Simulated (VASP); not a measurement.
Computed with PBE GGA, VASP's PBE PAW potentials (set 64) (plane waves; VASP 6.6.1).

VASP input:

File POSCAR:
```
ZrB2
1.0
  1.5863297311  -2.7476041631   0.0000000000
  1.5863297311   2.7476041631   0.0000000000
  0.0000000000   0.0000000000   3.5437011487
Zr B
1 2
Cartesian
  1.5863297311   2.7476041631   0.0000000000
  1.5863297311   0.9158698861   1.7718505743
  1.5863297311  -0.9158698861   1.7718505743
```

### KPOINTS
```
Automatic mesh
0
Gamma
11 11 9
0 0 0
```

**INCAR**
```
ISMEAR = 1   # Methfessel-Paxton
ISIF = 3   # ions, shape and volume
EDIFF = 1E-6   # SCF stop (eV)
SYSTEM = ZrB2
LWAVE = .False.
ALGO = Normal   # blocked Davidson
LMAXMIX = 4   # l cut-off of mixed one-centre charges
NELM = 100   # most electronic steps
GGA = PE   # PBE
SIGMA = 0.1
LASPH = .True.   # aspherical one-centre terms
EDIFFG = -0.02   # ionic stop
NSW = 40   # most ionic steps
LREAL = .False.
ENCUT = 620   # plane-wave cut-off (eV)
IBRION = 2   # conjugate gradients
PREC = Accurate
LCHARG = .False.
```

POTCAR, in this order: Zr_sv B (PBE.64 set). Program: vasp_std.

Output

File OSZICAR:
```
       N       E                     dE             d eps       ncg     rms          rms(c)
DAV:   1     0.126447960235E+03    0.12645E+03   -0.10963E+04  2088   0.159E+03
DAV:   2    -0.210337346718E+02   -0.14748E+03   -0.14246E+03  2393   0.360E+02
DAV:   3    -0.275055880392E+02   -0.64719E+01   -0.63971E+01  3387   0.666E+01
DAV:   4    -0.276618045181E+02   -0.15622E+00   -0.15613E+00  2730   0.925E+00
DAV:   5    -0.276648959900E+02   -0.30915E-02   -0.30914E-02  3198   0.112E+00    0.214E+01
DAV:   6    -0.250184766187E+02    0.26464E+01   -0.77533E+00  2525   0.198E+01    0.867E+00
DAV:   7    -0.249858742568E+02    0.32602E-01   -0.91456E-01  3198   0.627E+00    0.304E+00
DAV:   8    -0.249869017065E+02   -0.10274E-02   -0.10109E-01  2465   0.296E+00    0.813E-01
DAV:   9    -0.249839269555E+02    0.29748E-02   -0.18023E-02  2585   0.111E+00    0.149E-01
DAV:  10    -0.249838891160E+02    0.37839E-04   -0.95897E-04  2695   0.288E-01    0.443E-02
DAV:  11    -0.249839035111E+02   -0.14395E-04   -0.32219E-05  2720   0.692E-02    0.136E-02
DAV:  12    -0.249839036658E+02   -0.15474E-06   -0.20175E-06  2067   0.158E-02
   1 F= -.24983904E+02 E0= -.24983926E+02  d E =-.249839E+02
```

### OUTCAR
```
------------------------ aborting loop because EDIFF is reached ----------------------------------------
  FORCE on cell =-STRESS in cart. coord.  units (eV):
  Direction    XX          YY          ZZ          XY          YZ          ZX
  --------------------------------------------------------------------------------------
  Total       -0.0419270     -0.0419270     -0.0266653      0.0000000      0.0000000     -0.0000000
  in kB       -2.1745490     -2.1745498     -1.3830003      0.0000000      0.0000000     -0.0000000
  external PRESSURE =      -1.9106997 kB  Pullay stress =       0.0000000 kB
  volume of cell :       30.89
      direct lattice vectors                 reciprocal lattice vectors
     1.586329731 -2.747604163  0.000000000     0.315192983 -0.181976722  0.000000000
     1.586329731  2.747604163  0.000000000     0.315192983  0.181976722  0.000000000
     0.000000000  0.000000000  3.543701149     0.000000000  0.000000000  0.282190839
 POSITION                                       TOTAL-FORCE (eV/Angst)
 -----------------------------------------------------------------------------------
      0.00000      0.00000      0.00000         0.000000     -0.000000     -0.000000
      1.58633      0.91587      1.77185        -0.000000      0.000000     -0.000000
      1.58633     -0.91587      1.77185         0.000000      0.000000      0.000000
 -----------------------------------------------------------------------------------
    total drift:                                0.000000      0.000000      0.000000
  FREE ENERGIE OF THE ION-ELECTRON SYSTEM (eV)
  ---------------------------------------------------
  free  energy   TOTEN  =       -24.9839036658 eV

  energy  without entropy=      -24.9839704579  energy(sigma->0) =      -24.98392593

 reached required accuracy - stopping structural energy minimisation
```
(Selected blocks of OUTCAR.)

### OUTCAR
```
 val. band max:       10.2822572383   @ k =   0.1818   0.1818   0.1111

 cond. band min:      10.4205215218   @ k =   0.2727   0.1818   0.0000


 Fermi energy:        10.3914368122

 k-point     1 :       0.0000    0.0000    0.0000
  band No.  band energies     occupation
      1     -38.1816      2.00000
      2     -16.3675      2.00000
      3     -15.8155      2.00000
      4     -15.8155      2.00000
      5      -2.2366      2.00000
      6       7.8674      2.00000
      7       7.8674      2.00000
      8       7.8931      2.00000
      9       8.1053      2.00000
     10      13.8507      0.00000
     11      13.8507      0.00000
     12      14.6076      0.00000
     13      14.6076      0.00000

 k-point     2 :       0.0909   -0.0000    0.0000
  band No.  band energies     occupation
      1     -38.1726      2.00000
      2     -16.3541      2.00000
      3     -15.8944      2.00000
      4     -15.8326      2.00000
      5      -2.0721      2.00000
      6       7.3870      2.00000
      7       7.8690      2.00000
      8       7.9281      2.00000
      9       8.0506      2.00000
     10      13.7224      0.00000
     11      13.7482      0.00000
     12      14.0688      0.00000
     13      14.1049      0.00000

 k-point     3 :       0.1818    0.0000    0.0000
  band No.  band energies     occupation
      1     -38.1483      2.00000
      2     -16.3179      2.00000
      3     -16.1009      2.00000
      4     -15.8782      2.00000
      5      -1.6005      2.00000
      6       6.2856      2.00000
      7       7.5238      2.00000
      8       7.8318      2.00000
      9       8.3786      2.00000
     10      12.7663      0.00000
     11      13.4898      0.00000
     12      13.7696      0.00000
     13      14.4034      0.00000

 k-point     4 :       0.2727    0.0000    0.0000
  band No.  band energies     occupation
      1     -38.1164      2.00000
      2     -16.3610      2.00000
      3     -16.2700      2.00000
...
```

The compound is ZrB2 in the AlB2 type structure. It was relaxed first. ZrB2 is a metal: the small gap between the band edges in the output is an artefact of the 11 × 11 × 9 mesh, whose points miss the places where the bands cross the Fermi level.
